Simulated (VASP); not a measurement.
The input files of a VASP run:

INCAR:
```
SYSTEM = EuO
PREC = Accurate
ENCUT = 520
EDIFF = 1E-6
NELM = 60
ALGO = VeryFast
LREAL = .FALSE.
LASPH = .TRUE.
ISMEAR = 0
SIGMA = 0.05
GGA = PE
LMAXMIX = 6
LWAVE = .FALSE.
LCHARG = .FALSE.
ISIF = 2
NELMDL = -1
```

**KPOINTS**
```
Automatic mesh
0
Gamma
7 7 7
0 0 0
```

### POSCAR
```
EuO
1
    0.0000000000     2.6214000000     2.6214000000
    2.6214000000     0.0000000000     2.6214000000
    2.6214000000     2.6214000000     0.0000000000
Eu O
1 1
Direct
  0.0000000000   0.0000000000   0.0000000000
  0.5000000000   0.5000000000   0.5000000000
```

POTCAR, in this order: Eu_2 O (PBE.64 set). Program: vasp_std.

The run wrote:

### standard output
```
...
RMM:  21     0.329523435127E+03   -0.17134E+01   -0.42317E+00   872   0.217E+01    0.600E+01
RMM:  22     0.329356332695E+03   -0.16710E+00   -0.30291E+00   874   0.190E+01    0.596E+01
RMM:  23     0.330678645434E+03    0.13223E+01   -0.31804E+00   868   0.199E+01    0.533E+01
RMM:  24     0.331472139215E+03    0.79349E+00   -0.22912E+00   872   0.191E+01    0.496E+01
RMM:  25     0.332510447533E+03    0.10383E+01   -0.28222E+00   873   0.225E+01    0.399E+01
RMM:  26     0.332685364583E+03    0.17492E+00   -0.24002E+00   874   0.195E+01    0.379E+01
RMM:  27     0.332702496927E+03    0.17132E-01   -0.14641E+00   874   0.174E+01    0.359E+01
RMM:  28     0.332662392004E+03   -0.40105E-01   -0.16027E+00   875   0.165E+01    0.319E+01
RMM:  29     0.332559675547E+03   -0.10272E+00   -0.24482E+00   872   0.168E+01    0.265E+01
RMM:  30     0.332414249661E+03   -0.14543E+00   -0.23736E+00   874   0.162E+01    0.236E+01
RMM:  31     0.332311485302E+03   -0.10276E+00   -0.11256E+00   875   0.144E+01    0.237E+01
RMM:  32     0.332141339886E+03   -0.17015E+00   -0.21997E+00   869   0.145E+01    0.219E+01
RMM:  33     0.331974016565E+03   -0.16732E+00   -0.21852E+00   848   0.146E+01    0.195E+01
RMM:  34     0.331769058670E+03   -0.20496E+00   -0.25278E+00   864   0.143E+01    0.176E+01
RMM:  35     0.331732160374E+03   -0.36898E-01   -0.70106E-01   874   0.124E+01    0.179E+01
RMM:  36     0.331596397322E+03   -0.13576E+00   -0.17017E+00   873   0.121E+01    0.179E+01
RMM:  37     0.331516670755E+03   -0.79727E-01   -0.88897E-01   875   0.117E+01    0.178E+01
RMM:  38     0.331348786528E+03   -0.16788E+00   -0.20945E+00   801   0.125E+01    0.169E+01
RMM:  39     0.331287955108E+03   -0.60831E-01   -0.77027E-01   861   0.114E+01    0.164E+01
RMM:  40     0.331161477923E+03   -0.12648E+00   -0.14185E+00   842   0.115E+01    0.161E+01
RMM:  41     0.331183377712E+03    0.21900E-01    0.13385E-01   875   0.106E+01    0.161E+01
RMM:  42     0.331105509474E+03   -0.77868E-01   -0.81714E-01   840   0.105E+01    0.159E+01
RMM:  43     0.331089997528E+03   -0.15512E-01   -0.21641E-01   875   0.101E+01    0.157E+01
RMM:  44     0.330979181911E+03   -0.11082E+00   -0.11333E+00   869   0.106E+01    0.157E+01
RMM:  45     0.330987746278E+03    0.85644E-02    0.57456E-03   875   0.986E+00    0.158E+01
RMM:  46     0.331055486303E+03    0.67740E-01    0.55666E-01   825   0.104E+01    0.159E+01
RMM:  47     0.331040776718E+03   -0.14710E-01   -0.25367E-01   873   0.983E+00    0.158E+01
RMM:  48     0.330951714380E+03   -0.89062E-01   -0.74341E-01   873   0.103E+01    0.155E+01
RMM:  49     0.330939629400E+03   -0.12085E-01   -0.13785E-01   875   0.983E+00    0.157E+01
RMM:  50     0.330912112478E+03   -0.27517E-01   -0.33746E-01   875   0.949E+00    0.159E+01
RMM:  51     0.330934118018E+03    0.22006E-01    0.13202E-01   821   0.949E+00    0.159E+01
RMM:  52     0.330865960733E+03   -0.68157E-01   -0.59028E-01   872   0.103E+01    0.135E+01
RMM:  53     0.330899331647E+03    0.33371E-01    0.19336E-01   874   0.923E+00    0.123E+01
RMM:  54     0.330981364712E+03    0.82033E-01    0.48017E-01   873   0.930E+00    0.103E+01
RMM:  55     0.331055613446E+03    0.74249E-01    0.53377E-01   873   0.925E+00    0.794E+00
RMM:  56     0.331108090335E+03    0.52477E-01    0.36567E-01   873   0.927E+00    0.549E+00
RMM:  57     0.331192152124E+03    0.84062E-01    0.71575E-01   874   0.103E+01    0.223E+00
RMM:  58     0.331180689538E+03   -0.11463E-01   -0.19378E-01   875   0.934E+00    0.212E+00
RMM:  59     0.331180956037E+03    0.26650E-03   -0.54246E-02   875   0.887E+00    0.228E+00
RMM:  60     0.331160862390E+03   -0.20094E-01   -0.29574E-01   875   0.858E+00

 -----------------------------------------------------------------------------
|                                                                             |
|           W    W    AA    RRRRR   N    N  II  N    N   GGGG   !!!           |
|           W    W   A  A   R    R  NN   N  II  NN   N  G    G  !!!           |
|           W    W  A    A  R    R  N N  N  II  N N  N  G       !!!           |
|           W WW W  AAAAAA  RRRRR   N  N N  II  N  N N  G  GGG   !            |
|           WW  WW  A    A  R   R   N   NN  II  N   NN  G    G                |
|           W    W  A    A  R    R  N    N  II  N    N   GGGG   !!!           |
|                                                                             |
|     The electronic self-consistency was not achieved in the given           |
|     number of steps (NELM). The forces and other quantities evaluated       |
|     might not be reliable so examine the results carefully. If you find     |
|     spurious results, we suggest increasing NELM, if you were close to      |
|     convergence or switching to a different ALGO or adjusting the           |
|     density mixing parameters otherwise.                                    |
|                                                                             |
 -----------------------------------------------------------------------------

   1 F= 0.33116086E+03 E0= 0.33116129E+03  d E =-.851158E-03
```

**OUTCAR**
```
------------------------ aborting loop EDIFF was not reached (unconverged)  ----------------------------
  FORCE on cell =-STRESS in cart. coord.  units (eV):
  Direction    XX          YY          ZZ          XY          YZ          ZX
  --------------------------------------------------------------------------------------
  Total       30.1972322     30.1972322     30.1972322     -0.0000000     -0.0000000      0.0000000
  in kB     1342.9128831   1342.9128831   1342.9128831     -0.0000000     -0.0000000      0.0000000
  external PRESSURE =    1342.9128831 kB  Pullay stress =       0.0000000 kB
  volume of cell :       36.03
      direct lattice vectors                 reciprocal lattice vectors
     0.000000000  2.621400000  2.621400000    -0.190737774  0.190737774  0.190737774
     2.621400000  0.000000000  2.621400000     0.190737774 -0.190737774  0.190737774
     2.621400000  2.621400000  0.000000000     0.190737774  0.190737774 -0.190737774
  FREE ENERGIE OF THE ION-ELECTRON SYSTEM (eV)
  ---------------------------------------------------
  free  energy   TOTEN  =       331.1608623899 eV

  energy  without entropy=      331.1617135474  energy(sigma->0) =      331.16128797
```
(Selected blocks of OUTCAR.)

Q: Read the log: what went wrong, and how is it fixed?

A: The cause: ALGO = VeryFast starts from random orbitals with almost no delay (NELMDL = -1). Convergence was not reached. Against the sound run, the energy per atom (σ→0) goes up by 172.080 eV/atom; the pressure rises by 146.38 GPa; the band gap decreases by 3.02 eV. To mend it, set ALGO = Normal, remove NELMDL.

The mended run (PBE GGA, plane waves, VASP's PBE PAW potentials (set 64)) converges, and its OSZICAR ends with
```
   1 F= -.12998420E+02 E0= -.12998420E+02  d E =-.241095E-15
```

The compound is EuO in the rock salt structure. The cell was not relaxed at this level. The 4f electrons are frozen in the core of the lanthanide potential, so 4f levels, which can set the real gap, and their magnetism are missing.
